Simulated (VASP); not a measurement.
# CsAu (space group Pm-3m): computed properties

The numbers are results of r2SCAN meta-GGA, VASP's PBE PAW potentials (set 64) (plane waves; VASP), not measurements.

| Quantity | Value |
|---|---|
| space group | Pm-3m (221) |
| cell | a = 4.2801 Å, b = 4.2801 Å, c = 4.2801 Å, α = 90.00°, β = 90.00°, γ = 90.00° |
| volume per atom | 39.20 Å³/atom |
| band gap (over mesh and band path) | 1.31 eV |
| smallest direct gap (over mesh and band path) | 1.88 eV |
| band-edge character without spin-orbit coupling | indirect, R to X |
| band gap with spin-orbit coupling | 1.28 eV |
| density | 6.99 g/cm³ |

```
CELL_PARAMETERS angstrom
      4.28009     0.00000     0.00000
      0.00000     4.28009     0.00000
      0.00000     0.00000     4.28009
ATOMIC_POSITIONS crystal
  Cs 0.00000 0.00000 0.00000
  Au 0.50000 0.50000 0.50000
```

Unless said otherwise, spin-orbit coupling is left out, though it shifts the bands of the heavy elements here.

The structure comes from a computed database's CsAu entry (Pm-3m); how it stands against other phases isn't given here. It was relaxed first. Symmetry was kept, so distortions that lower it aren't found.
